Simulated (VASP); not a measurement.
Computed with PBEsol GGA, VASP's PBE PAW potentials (set 64) (plane waves; VASP 6.6.1).

VASP input:

**INCAR**
```
SYSTEM = Na2S
PREC = Accurate; ENCUT = 400; LREAL = .FALSE.
LASPH = .TRUE.; NBANDS = 42
EDIFF = 1E-7; NELM = 100; ALGO = Normal
ISMEAR = 0; SIGMA = 0.01
GGA = PS
LWAVE = .FALSE.; LCHARG = .FALSE.; NEDOS = 1001
LOPTICS = .TRUE.; CSHIFT = 0.1
```

File POSCAR:
```
Na2S
1.0
  0.0000000000   3.2461743378   3.2461743378
  3.2461743378   0.0000000000   3.2461743378
  3.2461743378   3.2461743378   0.0000000000
Na S
2 1
Cart
  1.6230871689   1.6230871689   1.6230871689
  4.8692615067   4.8692615067   4.8692615067
  0.0000000000   0.0000000000   0.0000000000
```

File KPOINTS:
```
Automatic mesh
0
Gamma
9 9 9
0 0 0
```

POTCAR, in this order: Na_pv S (PBE.64 set). Program: vasp_std.

Output

File OSZICAR:
```
       N       E                     dE             d eps       ncg     rms          rms(c)
DAV:   1     0.180849468332E+03    0.18085E+03   -0.66394E+03  3110   0.414E+02
DAV:   2     0.543880704374E+01   -0.17541E+03   -0.16080E+03  3036   0.174E+02
DAV:   3    -0.108566585076E+02   -0.16295E+02   -0.16061E+02  3526   0.483E+01
DAV:   4    -0.111506352727E+02   -0.29398E+00   -0.29364E+00  3510   0.695E+00
DAV:   5    -0.111528756568E+02   -0.22404E-02   -0.22402E-02  3472   0.612E-01    0.341E+00
DAV:   6    -0.104228421920E+02    0.73003E+00   -0.58223E-01  4730   0.246E+00    0.249E+00
DAV:   7    -0.103709797537E+02    0.51862E-01   -0.14266E-01  3740   0.892E-01    0.162E+00
DAV:   8    -0.103718956209E+02   -0.91587E-03   -0.14819E-02  3202   0.430E-01    0.483E-01
DAV:   9    -0.103713225363E+02    0.57308E-03   -0.20371E-03  4442   0.162E-01    0.178E-01
DAV:  10    -0.103719464529E+02   -0.62392E-03   -0.44460E-04  3254   0.488E-02    0.129E-01
DAV:  11    -0.103719421462E+02    0.43067E-05   -0.30930E-05  3542   0.200E-02    0.185E-02
DAV:  12    -0.103719501156E+02   -0.79694E-05   -0.77694E-06  3254   0.804E-03    0.230E-02
DAV:  13    -0.103719501116E+02    0.39422E-08   -0.76689E-07  3490   0.291E-03
   1 F= -.10371950E+02 E0= -.10371950E+02  d E =-.311036E-30
 imaginary and real dielectric function
```

### OUTCAR
```
------------------------ aborting loop because EDIFF is reached ----------------------------------------
  FORCE on cell =-STRESS in cart. coord.  units (eV):
  Direction    XX          YY          ZZ          XY          YZ          ZX
  --------------------------------------------------------------------------------------
  Total       -0.0163329     -0.0163329     -0.0163329     -0.0000000     -0.0000000      0.0000000
  in kB       -0.3824979     -0.3824979     -0.3824979     -0.0000000     -0.0000000      0.0000000
  external PRESSURE =      -0.3824979 kB  Pullay stress =       0.0000000 kB
  volume of cell :       68.41
      direct lattice vectors                 reciprocal lattice vectors
     0.000000000  3.246174338  3.246174338    -0.154027464  0.154027464  0.154027464
     3.246174338  0.000000000  3.246174338     0.154027464 -0.154027464  0.154027464
     3.246174338  3.246174338  0.000000000     0.154027464  0.154027464 -0.154027464
 POSITION                                       TOTAL-FORCE (eV/Angst)
 -----------------------------------------------------------------------------------
      1.62309      1.62309      1.62309         0.000000     -0.000000      0.000000
      4.86926      4.86926      4.86926        -0.000000      0.000000     -0.000000
      0.00000      0.00000      0.00000        -0.000000      0.000000      0.000000
 -----------------------------------------------------------------------------------
    total drift:                                0.000000     -0.000000      0.000000
  FREE ENERGIE OF THE ION-ELECTRON SYSTEM (eV)
  ---------------------------------------------------
  free  energy   TOTEN  =       -10.3719501116 eV

  energy  without entropy=      -10.3719501116  energy(sigma->0) =      -10.37195011

 plasma frequency squared (from intraband transitions) (eV^2)
  --------------------------------------------------------------------------------------
       0.000       0.000       0.000
       0.000       0.000       0.000
      -0.000       0.000       0.000

 plasma frequency squared (from interband transitions, int dw w eps(2)(w)) (eV^2)
  --------------------------------------------------------------------------------------
     197.243       0.000       0.000       0.000       0.000       0.000
       0.000      -0.000     197.243       0.000       0.000       0.000
       0.000      -0.000       0.000      -0.000     197.243       0.000
```
(Selected blocks of OUTCAR.)

The dielectric response may not be converged in the k-mesh; for small gaps it tends to come out too large.

The compound is Na2S in the antifluorite structure. It was relaxed first.
